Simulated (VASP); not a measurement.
Method: PBE GGA, VASP's PBE PAW potentials (set 64) (plane waves; VASP).

A VASP calculation is set up with these files.

File POSCAR:
```
ZnAu
1
    3.1500500000     0.0000000000     0.0000000000
    0.0000000000     3.1500500000     0.0000000000
    0.0000000000     0.0000000000     3.1500500000
Zn Au
1 1
Direct
  0.4970430000   0.4847750000   0.5202340000
  0.0029570000   0.0152250000  -0.0202340000
```

**KPOINTS**
```
Automatic mesh
0
G
8 8 8
0 0 0
```

### INCAR
```
ISMEAR  =  -1
ENCUT  =  300   ! plane-wave cut-off (eV)
PREC  =  Accurate
ALGO  =  Normal   ! blocked Davidson
SYSTEM  =  ZnAu
LREAL  =  .False.   ! projection in real space or not
GGA  =  PE   ! PBE
LASPH  =  .True.   ! aspherical one-centre terms
SIGMA  =  0.1   ! width (eV)
ISIF  =  2   ! forces and stress, cell fixed
NELM  =  100
EDIFF  =  1E-6
LMAXMIX  =  6   ! l cut-off of mixed one-centre charges
LCHARG  =  .False.
LWAVE  =  .False.
```

POTCAR, in this order: Zn Au (PBE.64 set). Program: vasp_std.

Output of the run:

OUTCAR:
```
 ion  position               nearest neighbor table
   1  0.497  0.485  0.520-   2 2.59   2 2.61   2 2.70   2 2.73   2 2.74   2 2.76   2 2.85   2 2.87
  LATTYP: Found a simple cubic cell.
 ALAT       =     3.1500500000
 Subroutine PRICEL returns:
 Original cell was already a primitive cell.
 Subroutine GETGRP returns: Found  1 space group operations
The static configuration has the point symmetry C_1 .
The dynamic configuration has the point symmetry C_1 .
 Subroutine INISYM returns: Found  1 space group operations
 Subroutine IBZKPT returns following result:
 Found    260 irreducible k-points:

 Following reciprocal coordinates:
            Coordinates               Weight
  0.000000  0.000000  0.000000      1.000000
  0.125000  0.000000  0.000000      2.000000
  0.000000  0.125000  0.000000      2.000000
  0.000000  0.000000  0.125000      2.000000
  0.250000  0.000000  0.000000      2.000000
  0.000000  0.250000  0.000000      2.000000
  0.000000  0.000000  0.250000      2.000000
  0.375000  0.000000  0.000000      2.000000
  0.000000  0.375000  0.000000      2.000000
  0.000000  0.000000  0.375000      2.000000
  0.500000  0.000000  0.000000      1.000000
  0.000000  0.500000  0.000000      1.000000
  0.000000  0.000000  0.500000      1.000000
  0.125000  0.125000  0.000000      2.000000
  0.000000  0.125000  0.125000      2.000000
  0.125000  0.000000  0.125000      2.000000
 -0.125000  0.125000  0.000000      2.000000
 -0.125000  0.000000  0.125000      2.000000
  0.000000 -0.125000  0.125000      2.000000
  0.250000  0.125000  0.000000      2.000000
  0.000000  0.250000  0.125000      2.000000
  0.125000  0.000000  0.250000      2.000000
 -0.125000  0.250000  0.000000      2.000000
 -0.250000  0.000000  0.125000      2.000000
  0.000000  0.125000  0.250000      2.000000
...
```

OSZICAR:
```
       N       E                     dE             d eps       ncg     rms          rms(c)
DAV:   1     0.884331057579E+02    0.88433E+02   -0.85229E+03  8281   0.133E+03
DAV:   2    -0.282112721436E+01   -0.91254E+02   -0.88529E+02  8325   0.260E+02
DAV:   3    -0.513536127056E+01   -0.23142E+01   -0.23089E+01  9333   0.504E+01
DAV:   4    -0.514774022129E+01   -0.12379E-01   -0.12378E-01  9151   0.320E+00
DAV:   5    -0.514788106382E+01   -0.14084E-03   -0.14084E-03  9452   0.349E-01    0.870E+00
DAV:   6    -0.473761285868E+01    0.41027E+00   -0.13916E+00  7947   0.136E+01    0.553E+00
DAV:   7    -0.471076698839E+01    0.26846E-01   -0.35816E-02 10189   0.446E+00    0.289E+00
DAV:   8    -0.470256193825E+01    0.82051E-02   -0.99733E-03  9221   0.109E+00    0.146E-01
DAV:   9    -0.470255349885E+01    0.84394E-05   -0.31109E-04  9055   0.287E-01    0.693E-02
DAV:  10    -0.470256111606E+01   -0.76172E-05   -0.58864E-05  9088   0.842E-02    0.171E-02
DAV:  11    -0.470256212773E+01   -0.10117E-05   -0.72050E-06  8633   0.528E-02    0.750E-03
DAV:  12    -0.470256181026E+01    0.31747E-06   -0.59832E-07  4215   0.217E-02
   1 F= -.47025618E+01 E0= -.46953425E+01  d E =-.144385E-01
```

File OUTCAR:
```
------------------------ aborting loop because EDIFF is reached ----------------------------------------
  FORCE on cell =-STRESS in cart. coord.  units (eV):
  Direction    XX          YY          ZZ          XY          YZ          ZX
  --------------------------------------------------------------------------------------
  Total        1.1678843      1.0866422      1.0236339      0.0374874     -0.2366756     -0.0486721
  in kB       59.8629445     55.6986690     52.4690144      1.9215161    -12.1314240     -2.4948133
  external PRESSURE =      56.0102093 kB  Pullay stress =       0.0000000 kB
  volume of cell :       31.26
      direct lattice vectors                 reciprocal lattice vectors
     3.150050000  0.000000000  0.000000000     0.317455278  0.000000000  0.000000000
     0.000000000  3.150050000  0.000000000     0.000000000  0.317455278  0.000000000
     0.000000000  0.000000000  3.150050000     0.000000000  0.000000000  0.317455278
 POSITION                                       TOTAL-FORCE (eV/Angst)
 -----------------------------------------------------------------------------------
      1.56571      1.52707      1.63876         0.079363      0.397876     -0.509762
      0.00931      0.04796      3.08631        -0.079363     -0.397876      0.509762
 -----------------------------------------------------------------------------------
    total drift:                               -0.003243      0.000837     -0.002752
  FREE ENERGIE OF THE ION-ELECTRON SYSTEM (eV)
  ---------------------------------------------------
  free  energy   TOTEN  =        -4.7025618103 eV

  energy  without entropy=       -4.6881232801  energy(sigma->0) =       -4.69534255
```
(Selected blocks of OUTCAR.)

At this cut-off the stress carries a Pulay error, which pulls relaxed volumes low.

The structure comes from a computed database's ZnAu entry; how it stands against other phases isn't given here. The cell was not relaxed at this level, atoms are displaced from their ideal sites. The electron count is odd and the run is not spin-polarised, which forces a metal.
